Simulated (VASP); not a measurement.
Here is the system:

```
CELL_PARAMETERS angstrom
      0.00000     3.02928     3.02928
      3.02928     0.00000     3.02928
      3.02928     3.02928     0.00000
ATOMIC_POSITIONS crystal
  Sn 0.00000 0.00000 0.00000
  Sn 0.25000 0.25000 0.25000
```

Calculation: PBE GGA, VASP's PBE PAW potentials (set 64) (plane waves; VASP). Settings: 500 eV cut-off, 8×8×8 Γ-centred mesh, Gaussian smearing of 0.050 eV, potentials Sn_d.

The ions, cell shape and volume at an external pressure of 20.0 GPa are relaxed. The starting cell is already compressed to nearly this pressure. What does this cell relax into?

```
CELL_PARAMETERS angstrom
      0.00000     3.02803     3.02803
      3.02803     0.00000     3.02803
      3.02803     3.02803     0.00000
ATOMIC_POSITIONS crystal
  Sn 0.00000 0.00000 0.00000
  Sn 0.25000 0.25000 0.25000
```
Space group Fd-3m (227), at a tolerance of 0.03 Å.

How do energy and volume change from the first to the last step?

The energy (σ→0) changes by +4.3 meV/atom and the volume by -0.1 %, in 3 ionic steps. This is only the last adjustment of a cell compressed beforehand, not the whole compression from zero pressure.

```tsv
step	E(σ→0) (eV)	max force (eV/Å)	pressure (GPa)	volume (Å³)
1	-6.8296	0.000	19.88	55.60
2	-6.8083	0.000	20.30	55.43
3	-6.8211	0.000	20.03	55.53
```

The compound is Sn in the diamond structure, grey tin, stable below 13 °C at ambient pressure. This run relaxes it under an external pressure of 20 GPa, where the structure is hypothetical: real tin takes denser, metallic structures there. Symmetry was kept, so distortions that lower it aren't found.
